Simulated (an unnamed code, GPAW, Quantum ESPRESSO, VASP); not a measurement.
Code comparison for CaC₂ (I4/mmm, 3 atoms in the cell)

Self-consistent single point.

```yaml
crystal:
  lattice:
    - [-1.93430, 1.93430, 3.20211]
    - [1.93430, -1.93430, 3.20211]
    - [1.93430, 1.93430, -3.20211]
  atoms:
    - { symbol: Ca, position: [0.00000, 0.00000, 0.00000] }
    - { symbol: C, position: [0.59789, 0.59789, 0.00000] }
    - { symbol: C, position: [0.40211, 0.40211, 0.00000] }
```

All programs got the same cell, k-point mesh and kind of occupations (some realise fixed ones as a very narrow smearing) (in the unnamed code's words: kpoints.mp_grid.grid = 12 12 12; scf.occupations.method = fixed); potentials, basis and cutoffs are each program's usual ones.

| code | model | pressure (GPa) | largest force (eV/Å) | gap on the mesh (eV) | cutoff |
|---|---|---|---|---|---|
| VASP | LDA (PZ), VASP's LDA PAW potentials (set 64) | -4.86 | 0.200 | 1.169 | 400 eV |
| Quantum ESPRESSO | LDA (PZ), GBRV 1.5 ultrasoft (LDA) pseudopotentials | -4.36 | 0.255 | 1.189 | 40 Ry |
| GPAW | LDA (Perdew-Wang 92), GPAW PAW datasets LDA (gpaw-data 1.0.1) | – | 0.127 | 1.186 | 950 eV |
| unnamed code | LDA (PW92), default PAW files made with PBE | -4.71 | 0.095 | 1.181 | 420 eV |

A dash marks a value that a program does not give, or that is left out as unsure.

Gaps are read on the mesh.

The spread over the programs that give each value: pressure within 0.50 GPa; largest force within 0.160 eV/Å (by size alone, not direction); gap on the mesh within 0.020 eV.

The starting cell comes from a database of computed structures (which also holds hypothetical and non-ambient phases and stackings), without a prior relaxation at this level. On the unnamed code's run: In the base run, with a pressure of about -4 GPa the cell is away from its equilibrium volume at this level.

Problem. Why do the programs differ, and what cannot be compared?

Solution. Differences of this kind can come from the potentials, where these differ, and from what each basis and cutoff leave unconverged. The zero of total energies and Fermi levels follows the potentials and each program's conventions, so they are not compared here. The unnamed code's pressure is given at a fixed set of plane waves, as the other plane-wave codes print theirs; with its correction for the finite basis it is -4.45 GPa (the shift of 0.27 GPa shows how far the cutoff is from converged). The pressure of GPAW is left out: its cutoff lies under the one at which its stress was checked. The same LDA comes in different parametrisations, which differ slightly. The forces on the carbon atoms point the same way in all four programs: they push the two carbon atoms apart. The programs therefore differ in the size of the forces, not in their direction. Quantum ESPRESSO gives the largest force and the unnamed code the smallest, 0.160 eV/Å apart.

VASP's run is marked for a possible Pulay error in its stress at this cutoff; no cutoff test was made.

VASP ran the fixed occupations as a Gaussian smearing of 0.01 eV.

Left out of this page: ABINIT, CP2K, FLEUR and SIESTA (not drawn, or without a comparable value).

Keys are those of the unnamed code.
